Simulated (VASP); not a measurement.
# Li27HS in VASP: a series of runs

The runs below take Li27HS through single point, with PBE.

Everything below comes from runs of VASP 6.6.1. Logs are shortened: lines on timing, memory, paths and dates and some standing lists are left out, and cuts for length are marked.

**1. The cell of the first run**

The cell holds a slab with vacuum, 29 atoms: a = 10.470 Å, b = 9.067 Å, c = 15.936 Å, α = 90.00°, β = 90.00°, γ = 54.74°.

**2. Single point, PBE**

File INCAR:

```
SYSTEM = Li27HS
PREC     = Accurate       ! precision mode
ENCUT    = 520            ! plane-wave cutoff, eV
EDIFF    = 1E-6           ! SCF threshold, eV
ISMEAR   = 0              ! smearing method
SIGMA    = 0.05           ! smearing width, eV
LREAL    = Auto         
LASPH    = .TRUE.         ! aspherical terms in the spheres
NELM     = 60             ! most SCF steps
ALGO     = Normal         ! electronic algorithm
ISIF     = 2              ! what is computed and relaxed
LWAVE    = .FALSE.        ! write WAVECAR
LCHARG   = .FALSE.        ! write CHGCAR
GGA      = PE             ! functional
NBANDS   = 64             ! bands
```

File KPOINTS:

```
Automatic mesh
0
G
  2 2 1
  0 0 0
```

File POSCAR:

```
Li27HS
1.0
   10.4700000000      0.0000000000      0.0000000000
    5.2350000000      7.4034080000      0.0000000000
    0.0000000000      0.0000000000     15.9356050000
Li S H
27 1 1
Direct
    0.0000000000      0.0000000000      0.0627526222
    0.3333333333      0.0000000000      0.0627526222
    0.6666666667      0.0000000000      0.0627526222
    0.0000000450      0.3333332433      0.0627526222
    0.3333333784      0.3333332433      0.0627526222
    0.6666667117      0.3333332433      0.0627526222
   -0.0000000450      0.6666667567      0.0627526222
    0.3333332883      0.6666667567      0.0627526222
    0.6666666216      0.6666667567      0.0627526222
   -0.1862038437      0.3846502854      0.2073753083
    0.1364585381      0.3990733727      0.2080646452
    0.4564966046      0.4092064087      0.2103760102
   -0.1912256776      0.7317548891      0.2013872708
    0.1268085571      0.7432054265      0.2074015389
    0.4789425627      0.7151097170      0.2064543517
   -0.2168856839      1.0805940994      0.2076556240
    0.1482120217      1.0528036547      0.2086755413
    0.4722508138      1.0591526227      0.2067821711
   -0.0433345468      0.0487072980      0.3479253533
    0.3584241533     -0.0126540372      0.3551282804
    0.6598818438      0.0291402284      0.3547901696
    0.0292736548      0.3224523085      0.3536308160
    0.3224530068      0.3512064984      0.3558956814
    0.6338688388      0.3941194380      0.3666174582
   -0.0079275143      0.6895749903      0.3512588948
    0.2797017371      0.7204798115      0.3631058877
    0.7078911894      0.6648055868      0.3420077242
    0.5024704586      0.6984703531      0.4181730785
    0.5239002543      0.7587910865      0.4908737384
```

Potentials or basis: VASP PAW PBE potentials, release 64 (Li_sv, S, H).

Command:

```bash
$ cat potpaw_PBE.64/Li_sv/POTCAR potpaw_PBE.64/S/POTCAR potpaw_PBE.64/H/POTCAR > POTCAR
$ mpirun -np 1 vasp_std > vasp.out
```

OUTCAR:

```text
SYSTEM = Li27HS
   PREC = Accurate
   ENCUT = 520
   EDIFF = 1E-6
   ISMEAR = 0
   LREAL = Auto
   LASPH = .TRUE.
   NELM = 60
   ISIF = 2
   GGA = PE

 ion  position               nearest neighbor table
   1  0.000  0.000  0.063-
   2  0.333  0.000  0.063-
   3  0.667  0.000  0.063-
   4  0.000  0.333  0.063-
   5  0.333  0.333  0.063-
   6  0.667  0.333  0.063-
[... 11 lines left out ...]
  18  0.472  0.059  0.207-
  19  0.957  0.049  0.348-
  20  0.358  0.987  0.355-  28 2.36
  21  0.660  0.029  0.355-
  22  0.029  0.322  0.354-
  23  0.322  0.351  0.356-
  24  0.634  0.394  0.367-  28 2.41
  25  0.992  0.690  0.351-
  26  0.280  0.720  0.363-  28 2.39
  27  0.708  0.665  0.342-  28 2.33
  28  0.502  0.698  0.418-  29 1.35  27 2.33  20 2.36  26 2.39  24 2.41
  29  0.524  0.759  0.491-  28 1.35

  LATTYP: Found a base centered orthorhombic cell.
 ALAT       =    10.4700000000
 B/A-ratio  =     1.4142135626
 C/A-ratio  =     1.5220253104

  Lattice vectors:

 A1 = (   5.2350000000,  -7.4034080000,   0.0000000000)
 A2 = (   5.2350000000,   7.4034080000,   0.0000000000)
 A3 = (   0.0000000000,   0.0000000000,  15.9356050000)

Analysis of symmetry for initial positions (statically):
=====================================================================
 Subroutine PRICEL returns:
 Original cell was already a primitive cell.

 Routine SETGRP: Setting up the symmetry group for a
 base centered orthorhombic supercell.

 Subroutine GETGRP returns: Found  1 space group operations
 (whereof  1 operations were pure point group operations)
 out of a pool of  8 trial point group operations.

The static configuration has the point symmetry C_1 .

Analysis of symmetry for dynamics (positions and initial velocities):
=====================================================================
 Subroutine PRICEL returns:
 Original cell was already a primitive cell.

 Routine SETGRP: Setting up the symmetry group for a
 base centered orthorhombic supercell.

 Subroutine GETGRP returns: Found  1 space group operations
 (whereof  1 operations were pure point group operations)
 out of a pool of  8 trial point group operations.

The dynamic configuration has the point symmetry C_1 .

 Subroutine INISYM returns: Found  1 space group operations
 (whereof  1 operations are pure point group operations),
 and found     1 'primitive' translations

----------------------------------------------------------------------------------------

                                     Primitive cell

  volume of cell :    1235.2274

  direct lattice vectors                    reciprocal lattice vectors
    10.470000000  0.000000000  0.000000000     0.095510984 -0.067536464  0.000000000
     5.235000000  7.403408000  0.000000000     0.000000000  0.135072929  0.000000000
     0.000000000  0.000000000 15.935605000     0.000000000  0.000000000  0.062752559

  length of vectors
    10.470000000  9.067285978 15.935605000     0.116976588  0.135072929  0.062752559

  position of ions in fractional coordinates (direct lattice)
     0.000000000  0.000000000  0.062752622
     0.333333333  0.000000000  0.062752622
     0.666666667  0.000000000  0.062752622
     0.000000045  0.333333243  0.062752622
     0.333333378  0.333333243  0.062752622
     0.666666712  0.333333243  0.062752622
[... 21 lines left out ...]
     0.502470459  0.698470353  0.418173078
     0.523900254  0.758791086  0.490873738

  ion indices of the primitive-cell ions
   primitive index   ion index
                 1           1
                 2           2
                 3           3
                 4           4
                 5           5
                 6           6
[... 21 lines left out ...]
                28          28
                29          29

----------------------------------------------------------------------------------------

 KPOINTS: Automatic mesh

Automatic generation of k-mesh.
 Grid dimensions read from file:
 generate k-points for:    2    2    1

 Generating k-lattice:

  Cartesian coordinates                     Fractional coordinates (reciprocal lattice)
     0.047755492 -0.033768232  0.000000000     0.500000000 -0.000000000  0.000000000
     0.000000000  0.067536464  0.000000000     0.000000000  0.500000000  0.000000000
     0.000000000  0.000000000  0.062752559     0.000000000  0.000000000  1.000000000

  Length of vectors
     0.058488294  0.067536464  0.062752559

  Shift w.r.t. Gamma in fractional coordinates (k-lattice)
     0.000000000  0.000000000  0.000000000

 Subroutine IBZKPT returns following result:
 ===========================================

 Found      4 irreducible k-points:

 Following reciprocal coordinates:
            Coordinates               Weight
  0.000000  0.000000  0.000000      1.000000
  0.500000 -0.000000  0.000000      1.000000
  0.500000  0.500000  0.000000      1.000000
  0.000000  0.500000  0.000000      1.000000
   k-points           NKPTS =      4   k-points in BZ     NKDIM =      4   number of bands    NBANDS=     64
   number of dos      NEDOS =    301   number of ions     NIONS =     29
   total plane-waves  NPLWV = 672000
   dimension x,y,z NGX =    80 NGY =   70 NGZ =  120
   dimension x,y,z NGXF=   160 NGYF=  140 NGZF=  240
   ions per type =              27   1   1
   NGX,Y,Z   is equivalent  to a cutoff of  12.70, 12.83, 12.52 a.u.
   NGXF,Y,Z  is equivalent  to a cutoff of  25.41, 25.67, 25.04 a.u.
 SYSTEM =  Li27HS
   PREC   = accura    normal or accurate (medium, high low for compatibility)
   ISTART =      0    job   : 0-new  1-cont  2-samecut
   ICHARG =      2    charge: 1-file 2-atom 10-const
   ISPIN  =      1    spin polarized calculation?
   LNONCOLLINEAR =      F non collinear calculations
   LSORBIT =      F    spin-orbit coupling
   LASPH  =      T    aspherical Exc in radial PAW
   ENCUT  =  520.0 eV  38.22 Ry    6.18 a.u.  19.47 16.86 29.63*2*pi/ulx,y,z
   NELM   =     60;   NELMIN=  2; NELMDL= -5     # of ELM steps
   EDIFF  = 0.1E-05   stopping-criterion for ELM
   LREAL  =      T    real-space projection
   EDIFFG = 0.1E-04   stopping-criterion for IOM
   NSW    =      0    number of steps for IOM
[... 5 lines left out ...]
   TEBEG  =    0.0;   TEEND  =   0.0 temperature during run
   PSTRESS=    0.0 pullay stress
   NELECT =      88.0000    total number of electrons
   NUPDOWN=      -1.0000    fix difference up-down
   EMIN   =  10.00;   EMAX   =-10.00  energy-range for DOS
   EFERMI =   0.00;   METHOD = LEGACY
   ISMEAR =     0;   SIGMA  =   0.05  broadening in eV -4-tet -1-fermi 0-gaus
   EFERMI_NEDOS =   21; number of points for ismear=-14 and -15
   IALGO  =     38    algorithm
   IMIX   =      4    mixing-type and parameters
     AMIX     =   0.40;   BMIX     =  1.00
     AMIX_MAG =   1.60;   BMIX_MAG =  1.00
  volume/ion in A,a.u.               =      42.59       287.44
  Fermi-wavevector in a.u.,A,eV,Ry     =   0.678662  1.282485  6.266597  0.460582
  Thomas-Fermi vector in A             =   1.756631
   LORBIT       =      0    0 simple, 1 ext, 2 COOP (PROOUT), +10 PAW based schemes
   GGA     = PE    functional components
   LHFCALC =     F    Hartree Fock is set to
   AEXX    =    0.0000 exact exchange contribution
   IVDW    =     0    specifies the selected vdW correction
   LEPSILON=     F    determine dielectric tensor
   LRPA    =     F    only Hartree local field effects (RPA)
 non-spin polarized calculation
 Gauss-broadening in eV      SIGMA  =   0.05
  energy-cutoff  :      520.00
  volume of cell :     1235.23
 maximum number of plane-waves:     33311
 NGX is ok and might be reduce to    80
   NGX = 39   NGY = 33   NGZ = 59

 number of electron      87.9999949 magnetization

 Free energy of the ion-electron system (eV)
  ---------------------------------------------------
  ext. energy  EPLUGINS =         0.00000000
  ---------------------------------------------------
  free energy    TOTEN  =       -56.27532429 eV

  energy without entropy =      -56.25477208  energy(sigma->0) =      -56.26504818

 E-fermi :  -1.2054     XC(G=0):  -4.2568

 val. band max:       -1.2198450766   @ k =   0.0000   0.0000   0.0000
 cond. band min:      -1.1931942422   @ k =   0.5000  -0.0000   0.0000
 fundamental gap:      0.0266508344
 Fermi energy:        -1.2053838704

 k-point     1 :       0.0000    0.0000    0.0000
  band No.  band energies     occupation
      1     -48.3180      2.00000
      2     -48.2724      2.00000
      3     -48.2245      2.00000
      4     -48.2209      2.00000
      5     -48.2207      2.00000
      6     -48.2129      2.00000
[... 48 lines left out ...]
     55       0.4690      0.00000
     56       0.5607      0.00000

 k-point     2 :       0.5000   -0.0000    0.0000
  band No.  band energies     occupation
      1     -48.3180      2.00000
      2     -48.2724      2.00000
      3     -48.2242      2.00000
      4     -48.2212      2.00000
      5     -48.2209      2.00000
      6     -48.2129      2.00000
[... 48 lines left out ...]
     55       0.0903      0.00000
     56       0.2806      0.00000

 k-point     3 :       0.5000    0.5000    0.0000
  band No.  band energies     occupation
      1     -48.3180      2.00000
      2     -48.2724      2.00000
      3     -48.2245      2.00000
      4     -48.2209      2.00000
      5     -48.2207      2.00000
      6     -48.2130      2.00000
[... 48 lines left out ...]
     55       0.1936      0.00000
     56       0.2055      0.00000

 k-point     4 :       0.0000    0.5000    0.0000
  band No.  band energies     occupation
      1     -48.3180      2.00000
      2     -48.2724      2.00000
      3     -48.2241      2.00000
      4     -48.2212      2.00000
      5     -48.2209      2.00000
      6     -48.2130      2.00000
[... 48 lines left out ...]
     55      -0.0590      0.00000
     56      -0.0314      0.00000
 [bands above 56 left out]

------------------------ aborting loop because EDIFF is reached ----------------------------------------

  FORCE on cell =-STRESS in cart. coord.  units (eV):
  Direction    XX          YY          ZZ          XY          YZ          ZX
  --------------------------------------------------------------------------------------
  -------------------------------------------------------------------------------------
  Total       -1.4009277     -0.0834805      1.1900919     -0.3467424     -0.3761769     -0.6672520
  in kB       -1.8171023     -0.1082801      1.5436333     -0.4497494     -0.4879281     -0.8654730
  external PRESSURE =      -0.1272497 kB  Pullay stress =       0.0000000 kB

 VOLUME and BASIS-vectors are now :
 -----------------------------------------------------------------------------
  energy-cutoff  :      520.00
  volume of cell :     1235.23
      direct lattice vectors                 reciprocal lattice vectors
    10.470000000  0.000000000  0.000000000     0.095510984 -0.067536464  0.000000000
     5.235000000  7.403408000  0.000000000     0.000000000  0.135072929  0.000000000
     0.000000000  0.000000000 15.935605000     0.000000000  0.000000000  0.062752559

 POSITION                                       TOTAL-FORCE (eV/Angst)
 -----------------------------------------------------------------------------------
      0.00000      0.00000      1.00000        -0.020911     -0.012697      0.024030
      3.49000      0.00000      1.00000         0.012171     -0.000352     -0.020804
      6.98000      0.00000      1.00000        -0.012060     -0.004641     -0.069484
      1.74500      2.46780      1.00000         0.024845      0.008571     -0.047422
      5.23500      2.46780      1.00000         0.006018      0.014990     -0.034178
      8.72500      2.46780      1.00000        -0.025846      0.014442      0.001768
[... 21 lines left out ...]
      8.91736      5.17106      6.66384         0.051824      0.044824      0.051426
      9.45751      5.61764      7.82237        -0.184105     -0.149304      0.254105
 -----------------------------------------------------------------------------------
    total drift:                                0.002569     -0.005459     -0.003277

  FREE ENERGIE OF THE ION-ELECTRON SYSTEM (eV)
  ---------------------------------------------------
  free  energy   TOTEN  =       -56.2753242856 eV

  energy  without entropy=      -56.2547720814  energy(sigma->0) =      -56.26504818
```

Wall time 19 min (1 thread of Intel Xeon Platinum 8175M at 2.50GHz (Skylake/Cascade Lake), shared host); peak memory 1.3 GiB.

Results:

```yaml
Free_energy: -56.2753 eV
Largest_force: 0.347 eV/Å
Band_gap_on_the_k_mesh: zero (bands 44 and 45 overlap by 0.06 eV)
```

Forces in eV/Å, atoms in the order of the input:
```
Li  -0.021 -0.013  0.024
Li   0.012  0.000 -0.021
Li  -0.012 -0.005 -0.069
Li   0.025  0.009 -0.047
Li   0.006  0.015 -0.034
Li  -0.026  0.014  0.002
Li   0.051  0.000 -0.081
Li  -0.044  0.002  0.001
Li   0.051 -0.018  0.023
Li  -0.002  0.009  0.003
Li   0.001  0.001  0.000
Li   0.012  0.013  0.005
Li   0.009  0.006 -0.009
Li   0.010 -0.005  0.002
Li   0.000  0.012 -0.038
Li   0.009 -0.005 -0.008
Li  -0.010  0.003 -0.001
Li   0.019  0.005 -0.018
Li   0.005  0.004  0.013
Li   0.012  0.011 -0.037
Li   0.037  0.028 -0.026
Li  -0.005  0.005  0.016
Li  -0.010 -0.001 -0.015
Li   0.004 -0.012  0.021
Li   0.003  0.005 -0.002
Li  -0.017  0.000  0.023
Li   0.012  0.022 -0.033
S    0.052  0.045  0.051
H   -0.184 -0.149  0.254
```

Levels at points of the mesh, in eV from the Fermi level:
```
           k point  band 41  band 42  band 43  band 44  band 45  band 46  band 47  band 48
(0.00, 0.00, 0.00)    -0.69    -0.61    -0.58    -0.36    -0.01     0.17     0.50     0.81
(0.50, 0.00, 0.00)    -0.61    -0.15    -0.12    -0.07     0.01     0.20     0.21     0.30
(0.50, 0.50, 0.00)    -0.62    -0.16    -0.12    -0.05     0.09     0.15     0.18     0.27
(0.00, 0.50, 0.00)    -0.26    -0.23    -0.18     0.05     0.14     0.45     0.49     0.51
```

Caveat: the k points lie up to 0.37 Å⁻¹ apart; the cutoff is under 1.25 times the usual one of these potentials, so pressure, stress and relaxed cells hold a basis-set (Pulay) error; there is no dipole correction, which matters where the two faces differ.

**3. Single point, PBE**

File INCAR:

```
SYSTEM = Li27HS
  PREC = Accurate
  ENCUT = 520
  EDIFF = 1E-7
  ISMEAR = 0
  SIGMA = 0.05
  LREAL = Auto
  LASPH = .True.
  NELM = 80
  ALGO = Normal
  ISIF = 2
  LWAVE = .False.
  LCHARG = .False.
  GGA = PE
  NBANDS = 64
```

File KPOINTS:

```
Automatic mesh
0
Gamma
  2 2 1
  0 0 0
```

File POSCAR:

```
Li27HS
1.0
   10.4700000000      0.0000000000      0.0000000000
    5.2350000000      7.4034080000      0.0000000000
    0.0000000000      0.0000000000     15.9356050000
Li S H
27 1 1
Direct
    0.0000000000      0.0000000000      0.0627525594
    0.3333333333      0.0000000000      0.0627525594
    0.6666666667      0.0000000000      0.0627525594
    0.0000000450      0.3333332433      0.0627525594
    0.3333333784      0.3333332433      0.0627525594
    0.6666667117      0.3333332433      0.0627525594
   -0.0000000450      0.6666667567      0.0627525594
    0.3333332883      0.6666667567      0.0627525594
    0.6666666216      0.6666667567      0.0627525594
   -0.1834018498      0.3802317797      0.2063375692
    0.1376351375      0.3994307757      0.2079289114
    0.4540556578      0.4039704417      0.2082896131
   -0.1920242236      0.7283105294      0.2032557910
    0.1208925008      0.7453913117      0.2061991998
    0.4823678373      0.7092135136      0.2157217752
   -0.2231841724      1.0838969026      0.2094318979
    0.1519961494      1.0509939477      0.2084057681
    0.4673845969      1.0567253622      0.2108989900
   -0.0440737486      0.0474517952      0.3459654026
    0.3566267960     -0.0171275175      0.3641706104
    0.6542061247      0.0135224210      0.3619638539
    0.0321722458      0.3208415638      0.3505006556
    0.3258706922      0.3522847856      0.3599146691
    0.6287591137      0.4008290506      0.3615533894
   -0.0068841163      0.6872946891      0.3518335200
    0.2855179891      0.7219288738      0.3584428078
    0.7097584354      0.6526441606      0.3493494599
    0.4988646756      0.6868698848      0.4237684732
    0.5480539676      0.8229203361      0.4151276968
```

Potentials or basis: VASP PAW PBE potentials, release 64 (Li_sv, S, H).

Command:

```bash
$ cat potpaw_PBE.64/Li_sv/POTCAR potpaw_PBE.64/S/POTCAR potpaw_PBE.64/H/POTCAR > POTCAR
$ mpirun -np 1 vasp_std > vasp.out
```

It took 20 min on 1 thread of Intel Xeon Platinum 8175M at 2.50GHz (Skylake/Cascade Lake), shared host; peak memory 1.3 GiB.

The run converged. Its results:

| Item | Value |
| --- | --- |
| Free energy | -56.0207 eV |
| Largest force | 0.096 eV/Å |
| Band gap on the k mesh | zero (bands 44 and 45 overlap by 0.01 eV) |

Forces in eV/Å, atoms in the order of the input:
```
Li  -0.038 -0.012 -0.001
Li   0.014 -0.023  0.029
Li   0.012 -0.017 -0.019
Li   0.046  0.011 -0.064
Li  -0.024  0.021 -0.037
Li  -0.030 -0.006  0.025
Li   0.027  0.004 -0.093
Li  -0.025  0.014  0.057
Li   0.013 -0.015  0.082
Li  -0.002 -0.001  0.002
Li   0.004  0.000 -0.001
Li   0.001  0.005 -0.001
Li  -0.001 -0.003  0.000
Li   0.000  0.000  0.000
Li  -0.004  0.001  0.001
Li  -0.003 -0.002  0.002
Li   0.004  0.002 -0.003
Li   0.001  0.003 -0.001
Li   0.003  0.003  0.004
Li   0.002  0.005  0.000
Li  -0.003  0.002  0.006
Li   0.003  0.000  0.000
Li   0.006  0.004  0.003
Li  -0.003 -0.003  0.001
Li   0.000  0.001  0.002
Li  -0.004  0.005 -0.003
Li  -0.002 -0.001 -0.002
S    0.022  0.019  0.003
H   -0.021 -0.019  0.008
```

Levels at points of the mesh, in eV from the Fermi level:
```
           k point  band 40  band 41  band 42  band 43  band 44  band 45  band 46  band 47  band 48  band 49
(0.00, 0.00, 0.00)    -0.85    -0.65    -0.56    -0.51    -0.33     0.01     0.23     0.51     0.65     0.87
(0.50, 0.00, 0.00)    -0.66    -0.59    -0.21    -0.13    -0.08     0.01     0.21     0.22     0.32     0.35
(0.50, 0.50, 0.00)    -0.69    -0.65    -0.17    -0.13    -0.04     0.08     0.12     0.18     0.32     0.34
(0.00, 0.50, 0.00)    -0.46    -0.26    -0.22    -0.10     0.02     0.10     0.29     0.52     0.59     0.64
```

Caveat: the k points lie up to 0.37 Å⁻¹ apart; the cutoff is under 1.25 times the usual one of these potentials, so pressure, stress and relaxed cells hold a basis-set (Pulay) error; there is no dipole correction, which matters where the two faces differ.

(Part 1 of 2 ends here.)

The gap in the log of VASP goes by the Fermi energy; the results here count the filled bands.